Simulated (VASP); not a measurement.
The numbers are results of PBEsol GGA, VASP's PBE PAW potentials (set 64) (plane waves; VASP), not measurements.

VASP input:

File KPOINTS:
```
Automatic
0
Gamma
8 8 8
0 0 0
```

**INCAR**
```
SYSTEM = InAs
PREC = Accurate
ENCUT = 500
EDIFF = 1E-6
NELM = 100
ALGO = Normal
LREAL = .FALSE.
LASPH = .TRUE.
ISMEAR = 0
SIGMA = 0.05
GGA = PS
LMAXMIX = 4
LWAVE = .FALSE.
LCHARG = .FALSE.
IBRION = 2
ISIF = 3
NSW = 40
EDIFFG = -0.02
PSTRESS = 450
```

**POSCAR**
```
InAs
1
    0.0000000000     2.7743606870     2.7743606870
    2.7743606870     0.0000000000     2.7743606870
    2.7743606870     2.7743606870     0.0000000000
In As
1 1
Direct
  0.0000000000   0.0000000000   0.0000000000
  0.2500000000   0.2500000000   0.2500000000
```

POTCAR, in this order: In_d As (PBE.64 set). Program: vasp_std.

Energy and stress use the plane-wave basis of the starting cell. Unless said otherwise, spin-orbit coupling is left out, though it shifts the bands of the heavy elements here.

Q: Predict the energy per atom (σ→0), volume per atom, band gap (on the k-mesh).

A: 
The energy per atom (σ→0) is -3.391 eV/atom, the band gap (on the k-mesh) is 0.69 eV and the volume per atom is 19.81 Å^3/atom.

### OSZICAR
```
...
DAV:   6    -0.679971539848E+01   -0.25036E-06   -0.27723E-06   868   0.201E-02
   4 F= 0.43461084E+01 E0= 0.43461084E+01  d E =-.153879E+00
       N       E                     dE             d eps       ncg     rms          rms(c)
DAV:   1    -0.678324660684E+01    0.16469E-01   -0.89279E-03   939   0.245E+00    0.142E-01
DAV:   2    -0.678291273255E+01    0.33387E-03   -0.66974E-04   944   0.827E-01    0.459E-02
DAV:   3    -0.678286006082E+01    0.52672E-04   -0.14390E-04  1028   0.349E-01    0.311E-02
DAV:   4    -0.678286018895E+01   -0.12813E-06   -0.92833E-06   764   0.329E-02
   5 F= 0.43460403E+01 E0= 0.43460403E+01  d E =-.153947E+00
```

The compound is InAs in the zinc blende structure. This run relaxes it under an external pressure of 45 GPa. Real InAs changes to denser phases well below this pressure, so the compressed zinc blende cell is hypothetical. The F and E0 in OSZICAR include the pressure-volume term; the energy per atom doesn't. Symmetry was kept, so distortions that lower it aren't found.
